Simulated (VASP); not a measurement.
Output of a VASP run:

### OUTCAR
```
 ion  position               nearest neighbor table
   1  0.500  0.500  0.500-   2 2.50   2 2.50   2 2.50   2 2.50   2 2.50   2 2.50   2 2.50   2 2.50
  LATTYP: Found a simple cubic cell.
 ALAT       =     2.8891300000
 Subroutine PRICEL returns:
 Original cell was already a primitive cell.
 Subroutine GETGRP returns: Found 48 space group operations
The static configuration has the point symmetry O_h .
The dynamic configuration has the point symmetry O_h .
 Subroutine INISYM returns: Found 48 space group operations
 Subroutine IBZKPT returns following result:
 Found     56 irreducible k-points:

 Following reciprocal coordinates:
            Coordinates               Weight
  0.000000  0.000000  0.000000      1.000000
  0.090909  0.000000  0.000000      6.000000
  0.181818  0.000000  0.000000      6.000000
  0.272727  0.000000  0.000000      6.000000
  0.363636  0.000000  0.000000      6.000000
  0.454545  0.000000  0.000000      6.000000
  0.090909  0.090909  0.000000     12.000000
  0.181818  0.090909  0.000000     24.000000
  0.272727  0.090909  0.000000     24.000000
  0.363636  0.090909  0.000000     24.000000
  0.454545  0.090909  0.000000     24.000000
  0.181818  0.181818  0.000000     12.000000
  0.272727  0.181818  0.000000     24.000000
  0.363636  0.181818  0.000000     24.000000
  0.454545  0.181818  0.000000     24.000000
  0.272727  0.272727  0.000000     12.000000
  0.363636  0.272727  0.000000     24.000000
  0.454545  0.272727  0.000000     24.000000
  0.363636  0.363636  0.000000     12.000000
  0.454545  0.363636  0.000000     24.000000
  0.454545  0.454545  0.000000     12.000000
  0.090909  0.090909  0.090909      8.000000
  0.181818  0.090909  0.090909     24.000000
  0.272727  0.090909  0.090909     24.000000
  0.363636  0.090909  0.090909     24.000000
  0.454545  0.090909  0.090909     24.000000
  0.181818  0.181818  0.090909     24.000000
  0.272727  0.181818  0.090909     48.000000
  0.363636  0.181818  0.090909     48.000000
  0.454545  0.181818  0.090909     48.000000
  0.272727  0.272727  0.090909     24.000000
  0.363636  0.272727  0.090909     48.000000
  0.454545  0.272727  0.090909     48.000000
  0.363636  0.363636  0.090909     24.000000
  0.454545  0.363636  0.090909     48.000000
  0.454545  0.454545  0.090909     24.000000
  0.181818  0.181818  0.181818      8.000000
  0.272727  0.181818  0.181818     24.000000
  0.363636  0.181818  0.181818     24.000000
  0.454545  0.181818  0.181818     24.000000
   k-points           NKPTS =     56   k-points in BZ     NKDIM =     56   number of bands    NBANDS=     15
   number of dos      NEDOS =    301   number of ions     NIONS =      2
   total plane-waves  NPLWV =   8000
   dimension x,y,z NGX =    20 NGY =   20 NGZ =   20
   dimension x,y,z NGXF=    40 NGYF=   40 NGZF=   40
   ions per type =               1   1
   PREC   = accura    normal or accurate (medium, high low for compatibility)
   ISTART =      0    job   : 0-new  1-cont  2-samecut
   ICHARG =      2    charge: 1-file 2-atom 10-const
   ISPIN  =      1    spin polarized calculation?
   LNONCOLLINEAR =      F non collinear calculations
   LSORBIT =      F    spin-orbit coupling
   INIWAV =      1    electr: 0-lowe 1-rand  2-diag
   ENCUT  =  400.0 eV  29.40 Ry    5.42 a.u.   4.71  4.71  4.71*2*pi/ulx,y,z
   NELM   =    100;   NELMIN=  2; NELMDL= -5     # of ELM steps
   EDIFF  = 0.1E-05   stopping-criterion for ELM
   LREAL  =      F    real-space projection
   NLSPLINE    = F    spline interpolate recip. space projectors
   LMAXMIX     =    4 max onsite mixed and CHGCAR
   VOSKOWN=      0    Vosko Wilk Nusair interpolation
   EDIFFG = 0.1E-04   stopping-criterion for IOM
   NSW    =      0    number of steps for IOM
   NBLOCK =      1;   KBLOCK =      1    inner block; outer block
   IBRION =     -1    ionic relax: 0-MD 1-quasi-New 2-CG
   NFREE  =      0    steps in history (QN), initial steepest desc. (CG)
...
```

File OSZICAR:
```
       N       E                     dE             d eps       ncg     rms          rms(c)
DAV:   1     0.869114869133E+02    0.86911E+02   -0.95940E+03  1792   0.190E+03
DAV:   2    -0.817392667466E+00   -0.87729E+02   -0.85454E+02  1687   0.279E+02
DAV:   3    -0.385913173670E+01   -0.30417E+01   -0.30319E+01  2023   0.677E+01
DAV:   4    -0.388076734334E+01   -0.21636E-01   -0.21634E-01  2105   0.484E+00
DAV:   5    -0.388111673859E+01   -0.34940E-03   -0.34939E-03  1981   0.538E-01    0.722E+00
DAV:   6    -0.384035033200E+01    0.40766E-01   -0.30702E+00  1701   0.329E+01    0.480E+00
DAV:   7    -0.360130209013E+01    0.23905E+00   -0.14323E+00  1806   0.230E+01    0.364E+00
DAV:   8    -0.358188320144E+01    0.19419E-01   -0.94718E-02  2033   0.592E+00    0.113E+00
DAV:   9    -0.358056375308E+01    0.13194E-02   -0.60436E-03  2159   0.135E+00    0.978E-02
DAV:  10    -0.358067651006E+01   -0.11276E-03   -0.53345E-04  1935   0.280E-01    0.407E-02
DAV:  11    -0.358071847409E+01   -0.41964E-04   -0.13753E-04  2445   0.143E-01    0.268E-02
DAV:  12    -0.358071780357E+01    0.67052E-06   -0.13464E-05  1863   0.630E-02    0.437E-03
DAV:  13    -0.358071835573E+01   -0.55216E-06   -0.22194E-06  1001   0.197E-02
   1 F= -.35807184E+01 E0= -.35805029E+01  d E =-.646456E-03
```

OUTCAR:
```
------------------------ aborting loop because EDIFF is reached ----------------------------------------
  FORCE on cell =-STRESS in cart. coord.  units (eV):
  Direction    XX          YY          ZZ          XY          YZ          ZX
  --------------------------------------------------------------------------------------
  Total       -1.3030978     -1.3030978     -1.3030978      0.0000000     -0.0000000      0.0000000
  in kB      -86.5737745    -86.5737745    -86.5737745      0.0000000     -0.0000000      0.0000000
  external PRESSURE =     -86.5737745 kB  Pullay stress =       0.0000000 kB
  volume of cell :       24.12
      direct lattice vectors                 reciprocal lattice vectors
     2.889130000  0.000000000  0.000000000     0.346124958  0.000000000  0.000000000
     0.000000000  2.889130000  0.000000000     0.000000000  0.346124958  0.000000000
     0.000000000  0.000000000  2.889130000     0.000000000  0.000000000  0.346124958
 POSITION                                       TOTAL-FORCE (eV/Angst)
 -----------------------------------------------------------------------------------
      1.44457      1.44457      1.44457         0.000000      0.000000      0.000000
      0.00000      0.00000      0.00000         0.000000      0.000000      0.000000
 -----------------------------------------------------------------------------------
    total drift:                               -0.000000      0.000000      0.000000
  FREE ENERGIE OF THE ION-ELECTRON SYSTEM (eV)
  ---------------------------------------------------
  free  energy   TOTEN  =        -3.5807183557 eV

  energy  without entropy=       -3.5800718996  energy(sigma->0) =       -3.58050287

 total charge

# of ion       s       p       d       tot
------------------------------------------
    1        0.594   0.496   9.839  10.928
    2        0.398   0.368   8.701   9.467
--------------------------------------------------
tot          0.992   0.863  18.540  20.395
```
(Selected blocks of OUTCAR.)

File POSCAR:
```
ZnNi
1
    2.8891300000     0.0000000000     0.0000000000
    0.0000000000     2.8891300000     0.0000000000
    0.0000000000     0.0000000000     2.8891300000
Zn Ni
1 1
Direct
  0.5000000000   0.5000000000   0.5000000000
  0.0000000000   0.0000000000   0.0000000000
```

Question: Reconstruct the remaining input files.

Answer: Several could match; the one computed here: the input of the run itself, PBE GGA + U (Dudarev), plane waves, VASP's PBE PAW potentials (set 64).

### INCAR
```
SYSTEM = ZnNi
PREC = Accurate
ENCUT = 400
EDIFF = 1E-6
NELM = 100
ALGO = Normal
LREAL = .FALSE.
LASPH = .TRUE.
ISMEAR = 1
SIGMA = 0.1
GGA = PE
LMAXMIX = 4
LWAVE = .FALSE.
LCHARG = .FALSE.
ISIF = 2
LDAU = .TRUE.
LDAUTYPE = 2
LDAUL = 2 2
LDAUU = 5.0 5.0
LDAUJ = 0 0
LDAUPRINT = 1
LORBIT = 10
```

**KPOINTS**
```
Regular mesh
0
Gamma
11 11 11
0 0 0
```

POTCAR, in this order: Zn Ni (PBE.64 set). Program: vasp_std.

The structure comes from a computed database's ZnNi entry (Pm-3m); how it stands against other phases isn't given here. The cell was not relaxed at this level. The run is one of a series of settings (LDAU = .TRUE., LDAUJ = 0 0, LDAUL = 2 2, LDAUTYPE = 2, LDAUU = 5.0 5.0 against the base run), some of them coarse on purpose. The run is not spin-polarised, so no magnetic state was tried.
